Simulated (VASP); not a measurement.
Here is a VASP 6.6.1 calculation.

Contents of INCAR:

```
PREC = Accurate
ENCUT = 520
EDIFF = 1E-7
ISMEAR = -1
SIGMA = 0.05
LREAL = F
LASPH = T
NELM = 100
ALGO = Normal
ISIF = 2
LWAVE = F
LCHARG = F
GGA = PE
NBANDS = 20
```

Contents of KPOINTS:

```
Automatic mesh
0
Gamma
  8 8 7
```

The input POSCAR:

```
PPd2
1.0
    3.7887813900      0.0000000000      0.0000000000
   -1.8943907000      3.2811809300      0.0000000000
    0.0000000000      0.0000000000      3.8982710000
P Pd
1 2
Direct
    0.0000000000      0.0000000000      0.0000000000
    0.3333333300      0.6666666700      0.0000000000
    0.6666666700      0.3333333300      0.0000000000
```

Potentials or basis: VASP PAW PBE potentials, release 64 (P, Pd).

Run with:

```console
$ cat potpaw_PBE.64/P/POTCAR potpaw_PBE.64/Pd/POTCAR > POTCAR
$ mpirun -np 1 vasp_std > vasp.out
```

Task: Predict the band gap on the k mesh.

Result: None (metal or under the smearing width).

Task: What does it give for the pressure?

Result: 95.8 GPa.

Stress tensor (GPa, compression positive):
```
143.47   0.00   0.00
  0.00 143.47   0.00
  0.00   0.00   0.49
```

Caveat: the pressure on the cell as given is tens of GPa; this functional lacks dispersion, which binds the layers, so the pressure and a relaxed spacing across them are unreliable.

Cost: the PBE single point behind this (3 atoms in its input) took 36 s of wall time on one MPI rank of Intel Xeon Platinum 8259CL (Skylake/Cascade Lake). The host was shared with other jobs, which can slow a run.
